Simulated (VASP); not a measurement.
Computed with LDA (Ceperley-Alder, Perdew-Zunger), VASP's LDA PAW potentials (set 64) (plane waves; VASP).

VASP ran on this input.

**INCAR**
```
SYSTEM = BaF2
LMAXMIX = 4
PSTRESS = 100   ! kbar
PREC = Accurate
LREAL = .FALSE.   ! projection in real space or not
SIGMA = 0.05   ! width (eV)
NELM = 100   ! most electronic steps
EDIFF = 1E-6   ! SCF stop (eV)
LWAVE = .FALSE.
NSW = 40
LASPH = .TRUE.
EDIFFG = -0.02   ! ionic stop
ISIF = 3   ! ions, shape and volume
ALGO = Normal   ! blocked Davidson
IBRION = 2
ISMEAR = 0   ! Gaussian
LCHARG = .FALSE.
ENCUT = 620
```

POSCAR:
```
BaF2
1
    0.0000000000     2.9821357483     2.9821357483
    2.9821357483     0.0000000000     2.9821357483
    2.9821357483     2.9821357483     0.0000000000
Ba F
1 2
Direct
  0.0000000000   0.0000000000   0.0000000000
  0.2500000000   0.2500000000   0.2500000000
  0.7500000000   0.7500000000   0.7500000000
```

File KPOINTS:
```
Automatic mesh
0
Gamma
7 7 7
0 0 0
```

POTCAR, in this order: Ba_sv F (LDA.64 set). Program: vasp_std.

Energy and stress use the plane-wave basis of the starting cell.

Q: Estimate the energy per atom (σ→0), volume per atom.

A: 
The energy per atom (σ→0) is -6.154 eV/atom and the volume per atom comes out as 16.87 Å³/atom.

File OSZICAR:
```
...
DAV:   2    -0.184831560302E+02    0.21590E+00   -0.12117E+00   640   0.876E+00    0.645E-01
DAV:   3    -0.184663247780E+02    0.16831E-01   -0.37079E-02   672   0.190E+00    0.403E-01
DAV:   4    -0.184619145198E+02    0.44103E-02   -0.26005E-02   912   0.115E+00    0.118E-01
DAV:   5    -0.184620000319E+02   -0.85512E-04   -0.10124E-03   680   0.248E-01    0.754E-02
DAV:   6    -0.184621679286E+02   -0.16790E-03   -0.39057E-04   784   0.184E-01    0.456E-02
DAV:   7    -0.184621507273E+02    0.17201E-04   -0.10991E-04   672   0.908E-02    0.890E-03
DAV:   8    -0.184621511631E+02   -0.43583E-06   -0.47301E-06   808   0.192E-02
   3 F= -.15303190E+02 E0= -.15303190E+02  d E =-.393743E-01
```

The compound is BaF2 in the fluorite structure. This run relaxes it under an external pressure of 10 GPa, where real BaF2 prefers denser structures. F and E0 in the last line of OSZICAR include the PV term, so they are enthalpies; the energy per atom given above leaves it out. Symmetry was kept, so distortions that lower it aren't found.
